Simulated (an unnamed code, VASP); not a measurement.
# Al (Al(100) film of 3 layers) in two plane-wave programs

One calculation is typed for both programs; each brings its own data sets. How far apart do they land? The cell is taken from a series of runs on this material, whose earlier steps may have relaxed, scaled, displaced or heated it; both programs get it as it stands.

Program: the unnamed code. Level of theory: plane waves, with VASP 6.6.1 beside it; PBE. Results are calculated unless marked as measured.

## 1. Set-up

The cell holds 3 atoms: 3 Al. Its edges and angles: a = 2.751 Å, b = 2.751 Å, c = 31.900 Å, α = 90.0°, β = 90.0°, γ = 90.0°. It derives from Al. Vacuum lies along c.

As a file:

```cif
data_structure
_symmetry_space_group_name_H-M 'P 1'
_symmetry_Int_Tables_number 1
_cell_length_a 2.7508
_cell_length_b 2.7508
_cell_length_c 31.9000
_cell_angle_alpha 90.000
_cell_angle_beta 90.000
_cell_angle_gamma 90.000
_cell_volume 241.39
loop_
_atom_site_label
_atom_site_type_symbol
_atom_site_fract_x
_atom_site_fract_y
_atom_site_fract_z
_atom_site_occupancy
Al1 Al 0.00000 0.00000 0.16909 1
Al2 Al 0.50000 0.50000 0.23589 1
Al3 Al 0.00000 0.00000 0.30270 1
```

## 2. The unnamed code: zone-centre phonons, PBE

The unnamed code runs on its PAW soft_1 files.

Second derivatives magnify differences that forces hide, and they need a tight electronic threshold.

input.yaml

```yaml
crystal:
  lattice:
    - [2.7508301262, 0.0, 0.0]
    - [0.0, 2.7508301262, 0.0]
    - [0.0, 0.0, 31.9000003]
  atoms:
    - { symbol: Al, position: [0.0, 0.0, 0.1690908933] }
    - { symbol: Al, position: [0.5, 0.5, 0.2358934147] }
    - { symbol: Al, position: [0.0, 0.0, 0.3026959361] }
  periodic: [true, true, false]
kpoints:
  mp_grid: { grid: [6, 6, 1] }
hamiltonian:
  xc: pbe
  pseudopotentials: { kind: paw, paw: { folder: soft_1 } }
scf:
  occupations: { method: methfessel_paxton, width: 0.2 }
output:
  eigenvalues: true
phonons:
  method: dfpt
  qmesh: [2, 2, 1]
  temperatures: { t_max: 1000, t_step: 50 }
  qpath:
    path: [[0.0, 0.0, 0.0], [0.0, 0.5, 0.0], [0.5, 0.5, 0.0], [0.0, 0.0, 0.0]]
    npoints: 10
```

Started as:

```bash
dft run input.yaml --threads 4 --pin off --max-ram 20480MiB --backend cpu --events-out ev --progress --plain --runs-dir out
```

Numbers of over 12 decimals in the logs are rounded to 6 here.

Output:

```text
Warning: crystal.symmetry: narrowed to the stabiliser of the run's FFT grids — unitary ops 16 → 8. A phonons.method: dfpt run fills in the rows of the dynamical matrix that it does not solve by its symmetry operations, which is exact only for operations that map its FFT grids onto themselves: filled in by any other, the frequencies could depend on the order in which like atoms are typed, or, by more than the grids' own error, on where the crystal sits among the grids' points. Excluded: 8 operations. The run can therefore solve more perturbations, solve them on more k-points, or both, and cost more. [rest of the remark cut]
Engine: dft, aarch64-unknown-linux-gnu
Pseudopotentials: kind: paw
Pseudopotential: Al, paw, valence charge 3, recommended cutoff 420 eV (normal), soft_1/Al.paw
Functional definition: PBE
  parameter kappa = 0.804
  parameter beta = 0.066725
  exchange = pbe_x(kappa = kappa, mu = beta*pi^2/3)
  correlation = pbe_c(beta = beta)
Crystal: 3 atoms, lattice volume = 241.389 Å³
Basis set: ecut = 420 eV, 4823 PW (Γ), exchange–correlation on 40×40×432 points (8 copies of the dense FFT grid, shifted against one another)
Bands: 9, of which v1, the nominal top of the filled ones, is band 5 counted from 1 (4 counted from 0)
Symmetry: 16 space group operations
k-points: 10 of 36 (irreducible under 8 space group operations)
Non-local potential: Al, projectors of the file, l = 0: 2, l = 1: 2, l = 2: 1
PAW form: soft (Blöchl's): semilocal exchange-correlation on the pseudo side does not see the compensation charge
PAW one-centre angular grid: Al, 110 points (default); XC on 64 Gauss nodes
Initial density: superposition of atomic densities (neutral atoms: chi_scale 0, normalization atom)
Initial wavefunctions: pseudopotential atomic-orbital guess
Functional: x = pbe(κ = 0.804, μ = 0.219515), c = pbe(β = 0.066725)
SCF iter   1: F=—  HF=-1612.011950 eV  |F-HF|=—  |Δ(HF+E_count)|=         —  Δρ=1.28e-2  dr2=2.67e0  ethr=3.10e-3  ⟨swp⟩=9.8  Hψ=1068  notcnv=0
preconditioner: auto → LDOS  [insulator: Δε(μ)=0.198 eV  Ē_g=7.335 eV  σ=0.200 eV  W_gap=0.65  n_scr=16 (ndim 8)  ℏωp=7.2 eV  f_vac=0.676  D(μ)=3.01/eV (n_scr^D=14)  ε∞_Penn≈2.0  β→1.0]
SCF iter   2: F=—  HF=-1611.445264 eV  |F-HF|=—  |Δ(HF+E_count)|=   5.67e-1  S|Δr|=    0.00e0  Δρ=7.03e-3  dr2=1.08e-1  ethr=3.10e-3  ⟨swp⟩=4.2  Hψ=270  notcnv=0  defer=4
SCF iter   3: F=—  HF=-1611.511235 eV  |F-HF|=—  |Δ(HF+E_count)|=   6.60e-2  S|Δr|=    0.00e0  Δρ=1.69e-3  dr2=6.85e-2  ethr=1.20e-3  ⟨swp⟩=3.4  Hψ=202  notcnv=0  defer=4
SCF iter   4: F=—  HF=-1611.503314 eV  |F-HF|=—  |Δ(HF+E_count)|=   7.92e-3  S|Δr|=    0.00e0  Δρ=4.30e-4  dr2=6.64e-4  ethr=7.61e-4  ⟨swp⟩=1.8  Hψ=102  notcnv=0  defer=4
SCF iter   5: F=—  HF=-1611.503777 eV  |F-HF|=—  |Δ(HF+E_count)|=   4.62e-4  S|Δr|=    0.00e0  Δρ=1.53e-4  dr2=6.24e-5  ethr=7.38e-6  ⟨swp⟩=3.5  Hψ=189  notcnv=0  defer=4
SCF iter   6: F=—  HF=-1611.503820 eV  |F-HF|=—  |Δ(HF+E_count)|=   4.36e-5  S|Δr|=    0.00e0  Δρ=5.62e-5  dr2=1.14e-5  ethr=6.94e-7  ⟨swp⟩=2.9  Hψ=157  notcnv=0  defer=4
SCF iter   7: F=—  HF=-1611.503823 eV  |F-HF|=—  |Δ(HF+E_count)|=   2.49e-6  S|Δr|=    0.00e0  Δρ=1.46e-5  dr2=5.63e-7  ethr=1.26e-7  ⟨swp⟩=2.5  Hψ=156  notcnv=0  defer=4
SCF iter   8: F=—  HF=-1611.503828 eV  |F-HF|=—  |Δ(HF+E_count)|=   5.35e-6  S|Δr|=    0.00e0  Δρ=2.11e-6  dr2=2.53e-8  ethr=6.25e-9  ⟨swp⟩=3.0  Hψ=170  notcnv=0  defer=4
SCF iter   9: F=—  HF=-1611.503828 eV  |F-HF|=—  |Δ(HF+E_count)|=   5.19e-8  S|Δr|=    0.00e0  Δρ=6.32e-7  dr2=2.26e-9  ethr=2.81e-10  ⟨swp⟩=3.0  Hψ=155  notcnv=0  defer=4
SCF iter  10: F=—  HF=-1611.503828 eV  |F-HF|=—  |Δ(HF+E_count)|=   5.45e-9  S|Δr|=    0.00e0  Δρ=1.50e-7  dr2=1.48e-10  ethr=2.51e-11  ⟨swp⟩=2.5  Hψ=147  notcnv=0  defer=4
SCF iter  11: F=-1611.503828 eV  HF=-1611.503828 eV  |F-HF|=2.12e-10  |Δ(HF+E_count)|=  7.18e-10  S|Δr|=    0.00e0  Δρ=2.71e-8  dr2=4.36e-12  ethr=1.00e-12  ⟨swp⟩=14.4  Hψ=887  notcnv=0
SCF 1 converged in 11 iterations: F = -1611.503828 eV  dr2 = 4.36e-12
  greatest PAW one-centre occupation: 0.485 electrons in one spin orbital (limit 2), on the Al atom at site 2 (counted from 0), in its partial waves of l = 0
phonons: the bands overlap, so this run is a metal and interpolates without the dipole-dipole term. If the crystal is really an insulator or semiconductor, its LO-TO splitting is missing
NSCF: frozen V_eff on 10 k-points
WARN: eigensolver did not converge in 4 slots of this pass, the one above among them; of largest residual over every band (k=2): 1 band(s) unlocked (lowest unlocked band 8, counted from 0; max residual 2.13e-4 eV among the unlocked bands, 2.13e-4 eV over every band); of lowest unlocked band (k=0): band 8
NSCF: frozen V_eff on 16 k-points
DFPT response loops at q = (0, 0, 0) (fractional): preconditioner auto → none (partly filled bands, converged f_vac=0.696); β = 0.50; Broyden in place of MSR1
NSCF: frozen V_eff on 32 k-points
DFPT response loops at q = (0, -0.5, 0) (fractional): mixed as the last ones told, above
NSCF: frozen V_eff on 32 k-points
DFPT response loops at q = (-0.5, -0.5, 0) (fractional): mixed as the last ones told, above
SCF converged after 11 iterations
Stability not checked: this state was not tested for a lower state beside it, because cold or Methfessel-Paxton smearing, or corrected tetrahedra, fill the levels in a way that the test cannot read (fill_not_monotonic; see scf.lower_state_search)
Free energy (F): -1611.503828 eV
Harris-Foulkes:  -1611.503828 eV  (|F-HF|=2.12e-10)
Internal energy: -1611.487756 eV  (E = F + TS)
E sigma→0 (E₀):  -1611.499810 eV
Entropy (-TS):   -0.016072 eV (-5.357 meV/atom)
Fermi energy:    -4.253830 eV
Step filling:    the computed levels leave a gap of 0.0313 eV = 0.2 smearing widths at the electron count; against every level under it full and every level over it empty, smearing changes F+E_penalty+E_count by -8.465 meV and its σ→0 estimate by -4.447 meV
--- Per-component energies (eV) ---
  E_band       = -74.462778
  E_kinetic    = 64.322646
  E_local      = -5633.121311  (includes V_loc(G=0)·N_el)
  E_nonlocal   = 30.976121
  E_hartree    = 2779.282012
  E_xc         = -110.945877
  E_vxc        = -84.598677  (∫ρ·V_xc dr)
  E_paw        = -1408.313246  (= ΣΔE_a)
  E_vpaw       = -10.605641  (= ΣTr[D̂ρ^β])
  E_aug_tail   = -0.000006  (compensation charges beyond the density's cutoff)
  E_ewald      = 2666.311904
  E_smearing   = -0.016072  (= −TS)
  E_closure    = 0.000000  (closes the sum)
  Σ components = -1611.503828   (vs F -1611.503828, Δ=0.00e0)
--- Band table (eV; the first three rows and the last of 10) ---
  k-point 0: bands = ["-14.7702", "-12.7749", "-9.6236", "-6.5873", "-2.8062", "-0.7142 (-0.7164°)", "0.0183 (-0.0571°)", "0.6037", "1.1241"]
  k-point 1: bands = ["-14.2306", "-12.2405", "-9.0918", "-6.0809", "-2.4043", "-1.7778", "-0.2397 (-0.2407°)", "-0.0059", "0.5654"]
  k-point 2: bands = ["-12.6246", "-10.6502", "-7.5206", "-6.3744", "-4.7016", "-4.3259", "-1.5031", "-0.5382", "1.3965"]
  k-point 9: bands = ["-6.0567", "-6.0567", "-4.6248", "-4.2572", "-4.2325", "-4.2325", "-2.6793", "-2.1767", "-1.3417"]
  ° read free of the cell's end (the report's vacuum.weakly_bound_levels)
--- Phonons (Γ-DFPT): 6 representative perturbations + reference (Σ response iterations 20) ---
  ASR residual: 3.192e-5 → 0.000e0 eV/Å²; symmetrization residual: 6.887e-7 eV/Å²
  The last average, over the group as it would stand without the narrowing to the FFT grids, took up to 2.291e-7 eV/Å² of the zone centre's force constants
  ASR residual per site (eV/Å²): 1.49e-5 1.74e-5 3.19e-5
  Γ frequencies (cm⁻¹): -43.71 -43.71 0.00 0.00 0.00 152.84 162.37 162.37 240.16
--- Phonons (arbitrary-q DFPT): 3 irreducible q on the 2×2×1 mesh ---
  q = [0.0000, 0.0000, 0.0000] (star 1, of the zone-centre solve; hermiticity 3.61e-7, symmetrization 2.92e-15, taken by the last average 6.00e-8): -43.71 -43.71 -0.00 -0.00 0.00 152.84 162.37 162.37 240.16
  q = [0.0000, -0.5000, 0.0000] (star 2, 9 solved perturbations on 16 of 36 k-point pairs; hermiticity 3.05e-8, symmetrization 1.59e-9, taken by the last average 9.35e-7): 28.86 73.03 130.03 130.06 135.80 181.28 292.51 300.65 348.64
  q = [-0.5000, -0.5000, 0.0000] (star 1, 6 solved perturbations in 78 linear systems a pass and spin channel, the states on 16 of 36 k-point pairs; hermiticity 8.75e-8, symmetrization 9.07e-10, taken by the last average 1.08e-6): 132.51 134.10 203.96 260.27 260.27 267.52 267.52 313.80 313.80
  sum rule: each row above includes the acoustic sum rule's correction from the zone centre's row sums; it moved no ω² by more than (0.57 cm⁻¹)²
  mesh force constants: q→R imaginary residual 9.81e-18; ASR residual 3.192e-5 → 0.000e0 eV/Å²; symmetrization residual 2.665e-15 eV/Å²
  interpolated dispersion: 31 rows × 9 modes
  density of states and harmonic sums: on the 22×22×1 q-mesh, interpolated from the force constants of a 2×2×1 supercell (no non-analytic term)
  largest difference from the sums on the solved wave vectors: F 1.39e-1 eV, S 2.32e-4 and C_V 9.33e-5 eV/K
  zero-point energy: 0.102872 eV/cell   skipped modes (ω ≤ 0): 20, of them read as no rigid motion or as one in doubt: 17 (1.612e-1 modes/cell left out, lowest -45.82 cm⁻¹)   left out of the sums: 1.86e-2 of the cell's modes: C_V's classical limit lies that fraction below 3 k_B per atom; for a crystal, a wire or a layer, F and S can be off by more, and a phonons.interpolated_qmesh denser along its periods is the remedy for the sampling
```

The job ended after 19 s (4 threads of Arm Neoverse V1, shared host; peak memory 0.63 GiB).

(Part 1 of 2 ends here.)

[Lines on the potential files, build, host, timing and source positions are cut from VASP's logs without a mark.]

[Logs are printed without paths, hosts, clocks, repeated set-up lines and the standing remarks that a program may print on its own settings, such as how far it seeks lower states.]

[Hosts, paths, dates, database ids (printed as entryN), source tags and the programs' standing remarks are cut or masked in the printed files.]

[VASP runs that did not converge can be left out without a line of their own.]
